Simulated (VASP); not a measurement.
A convergence study with VASP on Cu (space group Fm-3m): a few settings are varied, all else stays as given below, so the limit is that of these other settings.

```
Cu
1.0
    0.00000     1.81042     1.81042
    1.81042     0.00000     1.81042
    1.81042     1.81042     0.00000
Cu
1
Cartesian
  0.00000   0.00000   0.00000
```

Level of theory: PBE GGA, VASP's PBE PAW potentials (set 64) (plane waves; VASP 6.6.1). The last row used: 300 eV cut-off, 16×16×16 Γ-centred mesh, Gaussian smearing of 0.10 eV, potentials Cu.

```json
[
 {"setting": "EDIFF = 1E-01", "E (eV/atom)": "-3.7293", "pressure (GPa)": "-42.37", "irreducible k-points": "145"},
 {"setting": "EDIFF = 1E-02", "E (eV/atom)": "?", "pressure (GPa)": "0.95", "irreducible k-points": "145"},
 {"setting": "EDIFF = 1E-03", "E (eV/atom)": "-3.7277", "pressure (GPa)": "-1.97", "irreducible k-points": "145"},
 {"setting": "EDIFF = 1E-04", "E (eV/atom)": "-3.7277", "pressure (GPa)": "?", "irreducible k-points": "145"},
 {"setting": "EDIFF = 1E-05", "E (eV/atom)": "-3.7277", "pressure (GPa)": "-1.81", "irreducible k-points": "145"},
 {"setting": "EDIFF = 1E-06", "E (eV/atom)": "-3.7277", "pressure (GPa)": "-1.13", "irreducible k-points": "145"},
 {"setting": "EDIFF = 1E-07", "E (eV/atom)": "-3.7277", "pressure (GPa)": "-1.13", "irreducible k-points": "145"},
 {"setting": "EDIFF = 1E-08", "E (eV/atom)": "-3.7277", "pressure (GPa)": "-1.13", "irreducible k-points": "145"},
 {"setting": "EDIFF = 1E-10", "E (eV/atom)": "-3.7277", "pressure (GPa)": "-1.13", "irreducible k-points": "145"}
]
```

Q: What belongs in the gaps?

A: 
- EDIFF = 1E-02, E (eV/atom): -3.7276
- EDIFF = 1E-04, pressure (GPa): -1.96

Left out are rungs that failed or repeat a setting and relaxations that didn't move; long series are thinned to 24 rows.

The structure is a typed Cu crystal (space group no. 225). The cell was not relaxed at this level. The pressures include the Pulay stress of the 300 eV cut-off, which a tighter EDIFF doesn't remove.
